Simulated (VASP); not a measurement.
A 71-atom supercell of GaN (wurtzite) holds O on the N site with a neighbouring Ga vacancy in charge state +1. It is relaxed twice, with the total moment held at 1 and at 3 μB. Computed with PBE GGA, VASP's PBE PAW potentials (set 64) (plane waves; VASP 6.6.1). Numerical set-up: PREC = Normal, LREAL = Auto, ISYM = 0, NELECT = 285.0, EDIFF = 1E-5, 400 eV cut-off, 1×1×1 Γ-centred mesh, Gaussian smearing of 0.050 eV, potentials Ga N O.

The cell is charged, with a uniform compensating background. The supercell is sampled at Γ alone, which is coarse: total energies, pressure and levels can be off, energies of defects by several tenths of an eV.

### Question
Which spin state lies lower, and by how much?

### Answer
The state with 3 μB lies lower, by 0.13 eV in this cell at Γ. The figure is rough: in the 1 μB state the highest filled and lowest empty spin-up levels nearly coincide, so the smearing fills both in part and the state is not one clean configuration.

The cell is a supercell with a defect, built from GaN (wurtzite).
